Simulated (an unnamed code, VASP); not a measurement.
CsNbCl2 in VASP and in the unnamed code

The input INCAR:

```
  PREC = Accurate
  ENCUT = 600
  EDIFF = 1E-7
  ISMEAR = 0
  SIGMA = 0.1
  LREAL = False
  LASPH = True
  NELM = 60
  ALGO = Fast
  ISIF = 3
  LWAVE = False
  LCHARG = False
  GGA = PE
  IBRION = 2
  NSW = 90
  EDIFFG = -0.04
```

File KPOINTS:

```
Automatic mesh
0
Gamma
  6 6 2
```

File POSCAR:

```
CsNbCl2
1.0
    3.3737652039      0.0000000000      0.0000000000
    0.0000000000      3.3737652039      0.0000000000
    0.0000000000      0.0000000000      8.2391268134
Cs Nb Cl
1 1 2
Direct
    0.5000000000      0.5000000000      0.5000000000
    0.5000000000      0.5000000000      0.0000000000
    0.0000000000      0.0000000000      0.8208897302
    0.0000000000      0.0000000000      0.1791102698
```

Input for the unnamed code:

```yaml
crystal:
  lattice:
    - [3.3737652039, 0.0, 0.0]
    - [0.0, 3.3737652039, 0.0]
    - [0.0, 0.0, 8.2391268134]
  atoms:
    - { symbol: Cs, position: [0.5, 0.5, 0.5] }
    - { symbol: Nb, position: [0.5, 0.5, 0.0] }
    - { symbol: Cl, position: [0.0, 0.0, 0.8208897302] }
    - { symbol: Cl, position: [0.0, 0.0, 0.1791102698] }
basis:
  ecutwfc: 420
kpoints:
  mp_grid: { grid: [6, 6, 2] }
hamiltonian:
  xc: pbe
scf:
  occupations: { method: gaussian, width: 0.1 }
  lower_state_search: "off"
output:
  forces: true
  stress: true
  eigenvalues: true
relax:
  adjacent_minimum: "off"
  f_tol: 0.04
  max_steps: 70
  cell: { stress_tol: 0.4 }
```

Change from the starting cell: species swapped into the Er2GaCu type (P4/mmm, No. 123).

Alike in both runs: task relaxation of cell and atoms; functional PBE; k mesh 6 × 6 × 2; occupations gaussian, width 0.1 eV; no spin polarisation.

|  | VASP | unnamed code |
| --- | --- | --- |
| version | VASP 6.6.1 | unnamed code |
| potentials or method | VASP PAW PBE potentials, release 64 (Cs_sv, Nb_sv, Cl) | scalar-relativistic, plane waves, PAW |
| plane-wave cutoff (eV) | 600 | 420 |
| valence electrons in the cell | 36 | 36 |

The unnamed code gave:

* gap on the k mesh at the Fermi level, each at its own relaxed structure (eV): none
* relaxed volume (Å³/atom): 23.54
* relaxed cell length with the largest relative difference (Å): 3.331
* energy change over the relaxation (meV/atom): -4

Task: Which values does VASP return?

Result: gap on the k mesh at the Fermi level, each at its own relaxed structure (eV): none; relaxed volume (Å³/atom): 23.65; relaxed cell length with the largest relative difference (Å): 3.337; energy change over the relaxation (meV/atom): -4.

A gap of «none» marks a metal or a gap that the smearing closes.

Caveats: the k mesh is coarse (spacing up to 0.38 Å⁻¹), so the values aren't converged. The runs have no spin-orbit coupling, so splittings on Cs are missing.

How long it took:

- unnamed code: 15 s of wall time on 1 thread of an AMD EPYC 7R43 (Zen 3), started by `dft run input.yaml --threads 1 --pin off --max-ram 2048MiB --backend cpu --events-out ev --progress --plain --runs-dir out`.

Each run was timed once on a host shared with other jobs, which can slow it. The unnamed code's time covers its whole relaxation, of 5 steps. The unnamed code was a development build. These times show the scale of the cost.
